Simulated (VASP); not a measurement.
Runs of VASP 6.6.1 on AlSiB. All rows change the cell; the cell of one of them follows. Symmetry: P4/mmm, No. 123, tetragonal system. The conventional cell has a = 2.990 Å, b = 2.990 Å, c = 5.088 Å, α = 90.00°, β = 90.00°, γ = 90.00°. Around Al (site symmetry 4/mmm) lie 2 Si at 2.54 Å. Si (site symmetry 4/mmm) has 4 B at 2.11 Å as nearest neighbours. B (site symmetry 4/mmm) has 4 Si at 2.11 Å as nearest neighbours. The cell was built by a generator and needn't be a form met in nature.

```csv
task,cell,k mesh,cutoff (eV),mesh quality,gap on the mesh (eV),pressure (GPa),relaxed volume (Å³/atom)
relaxation of cell and atoms,"relaxed from: random cell by space group and Wyckoff sites (P4/mmm, No. 123)",16 × 16 × 10,600,not flagged,none,0.0,(a)
single point,"random cell by space group and Wyckoff sites (P4/mmm, No. 123)",6 × 6 × 4,520,coarse,none,29.7,-
single point,"random cell by space group and Wyckoff sites (P4/mmm, No. 123)",16 × 16 × 10,520,not flagged,none,0.0,-
single point,"random cell by space group and Wyckoff sites (P4/mmm, No. 123)",6 × 6 × 4,520,not flagged,none,0.0,-
relaxation of cell and atoms,"relaxed from: random cell by space group and Wyckoff sites (P4/mmm, No. 123)",6 × 6 × 4,600,coarse,none,0.1,15.13
```

Alike in all rows: level PBE; potentials or basis VASP PAW PBE potentials, release 64 (Al, Si, B); no spin polarisation; smearing gaussian 0.1 eV.

Problem. Fill in the values left out.

Solution. (a) 15.24.

Caveats: some runs use coarse meshes; the pressure on the cell as given is tens of GPa (some runs); the volume moved by over 15 % at a fixed basis, so the end points are rough (some runs).

A gap of «none» marks a metal or a gap under the smearing width.

Wall times with 3 atoms in the input: PBE single point (3 runs), 12 to 68 s each; PBE cell relaxation (2 runs), 24 s to 4.6 min each. They ran on one MPI rank of Intel Xeon Platinum 8488C (Sapphire Rapids). Launch command: `mpirun -np 1 vasp_std > vasp.out`. The times give a sense of scale, and aren't a controlled comparison. The hosts were shared with other jobs.
